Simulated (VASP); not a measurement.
# Mn2Nb (I4/mmm) in VASP: single point with PBE0

Aim: the single point of Mn2Nb with PBE0.

Program: VASP 6.6.1. These are calculated values, not measurements. Logs are shortened: lines on timing, memory, paths and dates and some standing lists are left out, and cuts for length are marked.

## 1. The cell of the first run

Symmetry: I4/mmm, No. 139, tetragonal system. The conventional cell has a = 3.263 Å, b = 3.263 Å, c = 8.210 Å, α = 90.00°, β = 90.00°, γ = 90.00°. Mn (site symmetry 4mm) has 9 Mn at 2.68 to 3.26 Å and 5 Nb at 2.68 to 2.73 Å within 3.5 Å. Nb (site symmetry 4/mmm) has 10 Mn at 2.68 to 2.73 Å and 4 Nb at 3.26 Å within 3.5 Å.

## 2. Single point, PBE0

POSCAR

```
Mn2Nb
1.0
    0.0000000000      3.2634979200      0.0000000000
    3.2634979200      0.0000000000      0.0000000000
    1.6317489600      1.6317489600     -4.1051913100
Mn Nb
2 1
Direct
    0.3330000000      0.3330000000      0.3340000000
    0.6670000000      0.6670000000      0.6660000000
    0.0000000000      0.0000000000      0.0000000000
```

INCAR.step1

```
SYSTEM = Mn2Nb
  ALGO = Normal
  EDIFF = 1E-5
  ENCUT = 400
  GGA = PE
  GGA_COMPAT = .False.
  ISIF = 2
  ISMEAR = 0
  LASPH = .True.
  LCHARG = .False.
  LREAL = .False.
  LWAVE = .True.
  NBANDS = 26
  NELM = 120
  PREC = Accurate
  SIGMA = 0.0102
```

INCAR.step2

```
SYSTEM = Mn2Nb
  AEXX = 0.25
  ALGO = Normal
  EDIFF = 1E-6
  ENCUT = 400
  GGA = PE
  GGA_COMPAT = .False.
  ISIF = 2
  ISMEAR = 0
  ISTART = 1
  LASPH = .True.
  LCHARG = .False.
  LHFCALC = .True.
  LREAL = .False.
  LWAVE = .False.
  NBANDS = 26
  NELM = 120
  PREC = Accurate
  PRECFOCK = Normal
  SIGMA = 0.0102
```

KPOINTS

```
k-points
0
Gamma
  4 4 4
  0 0 0
```

Potentials or basis: VASP PAW PBE potentials, release 64 (Mn_pv, Nb_sv).

Launch:

```sh
> cat potpaw_PBE.64/Mn_pv/POTCAR potpaw_PBE.64/Nb_sv/POTCAR > POTCAR
> cp INCAR.step1 INCAR
> mpirun -np 1 vasp_std > vasp.out
> cp INCAR.step2 INCAR
> mpirun -np 1 vasp_std > vasp.out
```

OUTCAR:

```text
SYSTEM = Mn2Nb
   AEXX = 0.25
   EDIFF = 1E-6
   ENCUT = 400
   GGA = PE
   ISIF = 2
   ISMEAR = 0
   ISTART = 1
   LASPH = .True.
   LHFCALC = .True.
   LREAL = .False.
   NELM = 120
   PREC = Accurate
   PRECFOCK = Normal

 ion  position               nearest neighbor table
   1  0.333  0.333  0.334-   2 2.68   2 2.68   2 2.68   2 2.68   3 2.68   3 2.68   3 2.68   3 2.68
                             3 2.73   2 2.74
   2  0.667  0.667  0.666-   1 2.68   1 2.68   1 2.68   1 2.68   3 2.68   3 2.68   3 2.68   3 2.68
                             3 2.73   1 2.74
   3  0.000  0.000  0.000-   2 2.68   2 2.68   2 2.68   1 2.68   2 2.68   1 2.68   1 2.68   1 2.68
                             1 2.73   2 2.73

  LATTYP: Found a body centered tetragonal cell.
 ALAT       =     3.2634979200
 C/A-ratio  =     2.5158228445

  Lattice vectors:

 A1 = (  -1.6317489600,   1.6317489600,   4.1051913100)
 A2 = (   1.6317489600,  -1.6317489600,   4.1051913100)
 A3 = (   1.6317489600,   1.6317489600,  -4.1051913100)

Analysis of symmetry for initial positions (statically):
=====================================================================
 Subroutine PRICEL returns:
 Original cell was already a primitive cell.

 Routine SETGRP: Setting up the symmetry group for a
 body centered tetragonal supercell.

 Subroutine GETGRP returns: Found 16 space group operations
 (whereof 16 operations were pure point group operations)
 out of a pool of 16 trial point group operations.

The static configuration has the point symmetry D_4h.

Analysis of symmetry for dynamics (positions and initial velocities):
=====================================================================
 Subroutine PRICEL returns:
 Original cell was already a primitive cell.

 Routine SETGRP: Setting up the symmetry group for a
 body centered tetragonal supercell.

 Subroutine GETGRP returns: Found 16 space group operations
 (whereof 16 operations were pure point group operations)
 out of a pool of 16 trial point group operations.

The dynamic configuration has the point symmetry D_4h.

 Subroutine INISYM returns: Found 16 space group operations
 (whereof 16 operations are pure point group operations),
 and found     1 'primitive' translations

----------------------------------------------------------------------------------------
[... 87 lines left out ...]
   IBRION =     -1    ionic relax: 0-MD 1-quasi-New 2-CG
   NFREE  =      0    steps in history (QN), initial steepest desc. (CG)
   ISIF   =      2    stress and relaxation
   ISYM   =      3    0-nonsym 1-usesym 2-fastsym
   POTIM  = 0.5000    time-step for ionic-motion
   TEBEG  =    0.0;   TEEND  =   0.0 temperature during run
   PSTRESS=    0.0 pullay stress
   NELECT =      39.0000    total number of electrons
   NUPDOWN=      -1.0000    fix difference up-down
   EMIN   =  10.00;   EMAX   =-10.00  energy-range for DOS
   EFERMI =   0.00;   METHOD = LEGACY
   ISMEAR =     0;   SIGMA  =   0.01  broadening in eV -4-tet -1-fermi 0-gaus
   EFERMI_NEDOS =   21; number of points for ismear=-14 and -15
   IALGO  =     38    algorithm
   IMIX   =      1    mixing-type and parameters
     AMIX     =   0.40;   BMIX     =  1.00
     AMIX_MAG =   1.60;   BMIX_MAG =  1.00
  volume/ion in A,a.u.               =      14.57        98.35
  Fermi-wavevector in a.u.,A,eV,Ry     =   1.575904  2.978026 33.789694  2.483472
  Thomas-Fermi vector in A             =   2.676817
   LORBIT       =      0    0 simple, 1 ext, 2 COOP (PROOUT), +10 PAW based schemes
   GGA     = PE    functional components
   LHFCALC =     T    Hartree Fock is set to
   PRECFOCK=normal    Normal, Fast or Accurate (Low or Medium for compatibility)
   ENCUT4O =  -1.0   cutoff for four orbital integrals eV
   NKREDX  =     1    reduce k-point grid by
   NKREDY  =     1    reduce k-point grid by
   NKREDZ  =     1    reduce k-point grid by
   AEXX    =    0.2500 exact exchange contribution
   HFSCREEN=    0.0000 screening length (either q_TF or 0.3 A-1)
   HFSCREENC=   0.0000 screening length for correlation (either q_TF or 0.3 A-1)
   ENCUTFOCK=  -1.0 apply spherical cutoff to Coloumb kernel
   IVDW    =     0    specifies the selected vdW correction
   LEPSILON=     F    determine dielectric tensor
   LRPA    =     F    only Hartree local field effects (RPA)
 non-spin polarized calculation
 Gauss-broadening in eV      SIGMA  =   0.01
  energy-cutoff  :      400.00
  volume of cell :       43.72
 maximum number of plane-waves:       808
 NGX is ok and might be reduce to    24
  NGX = 16; NGY = 16; NGZ = 24

 number of electron      39.0000022 magnetization

 Free energy of the ion-electron system (eV)
  ---------------------------------------------------
  ext. energy  EPLUGINS =         0.00000000
  ---------------------------------------------------
  free energy    TOTEN  =       -36.20442793 eV

  energy without entropy =      -36.20442793  energy(sigma->0) =      -36.20442793

 E-fermi :   9.2657     XC(G=0): -10.0272

 val. band max:        9.1973674653   @ k =   0.5000   0.5000   0.2500
 cond. band min:       9.3754180015   @ k =  -0.2500   0.0000   0.2500
 fundamental gap:      0.1780505363
 Fermi energy:         9.2657337452

 k-point     1 :       0.0000    0.0000    0.0000
  band No.  band energies     occupation
      1     -49.6446      2.00000
      2     -42.9264      2.00000
      3     -42.9264      2.00000
      4     -42.8050      2.00000
      5     -42.8050      2.00000
      6     -42.6873      2.00000
[... 366 lines left out ...]
     25      13.3608      0.00000
     26      13.8006      0.00000

------------------------ aborting loop because EDIFF is reached ----------------------------------------

  FORCE on cell =-STRESS in cart. coord.  units (eV):
  Direction    XX          YY          ZZ          XY          YZ          ZX
  --------------------------------------------------------------------------------------
  -------------------------------------------------------------------------------------
  Total       -8.2852613     -8.2852613     -2.6486220      0.0000000      0.0000000      0.0000000
  in kB     -303.6104463   -303.6104463    -97.0578090      0.0000000      0.0000000      0.0000000
  external PRESSURE =    -234.7595672 kB  Pullay stress =       0.0000000 kB

 VOLUME and BASIS-vectors are now :
 -----------------------------------------------------------------------------
  energy-cutoff  :      400.00
  volume of cell :       43.72
      direct lattice vectors                 reciprocal lattice vectors
     0.000000000  3.263497920  0.000000000     0.000000000  0.306419684  0.121797003
     3.263497920  0.000000000  0.000000000     0.306419684  0.000000000  0.121797003
     1.631748960  1.631748960 -4.105191310     0.000000000  0.000000000 -0.243594007

 POSITION                                       TOTAL-FORCE (eV/Angst)
 -----------------------------------------------------------------------------------
      1.63175      1.63175     -1.37113        -0.000000     -0.000000     -0.691619
      3.26350      3.26350     -2.73406         0.000000      0.000000      0.691619
      0.00000      0.00000      0.00000        -0.000000      0.000000      0.000000
 -----------------------------------------------------------------------------------
    total drift:                                0.000001     -0.000002      0.000001

  FREE ENERGIE OF THE ION-ELECTRON SYSTEM (eV)
  ---------------------------------------------------
  free  energy   TOTEN  =       -36.2044279260 eV

  energy  without entropy=      -36.2044279260  energy(sigma->0) =      -36.20442793
```

Wall time 21 min (1 thread of Intel Xeon Platinum 8375C at 2.90GHz (Ice Lake), shared host); peak memory 0.15 GiB.

Results:

* Free energy: -36.2044 eV
* Pressure: -23.5 GPa
* Largest force: 0.692 eV/Å

Forces in eV/Å, atoms in the order of the input:
```
Mn   0.000  0.000 -0.692
Mn   0.000  0.000  0.692
Nb   0.000  0.000  0.000
```

Caveat: the k points lie up to 0.52 Å⁻¹ apart; the PAW data sets were made with another functional, which shifts forces and pressure a little. Spin polarisation is off, so any magnetic state and its effect on volume and gap are missing.
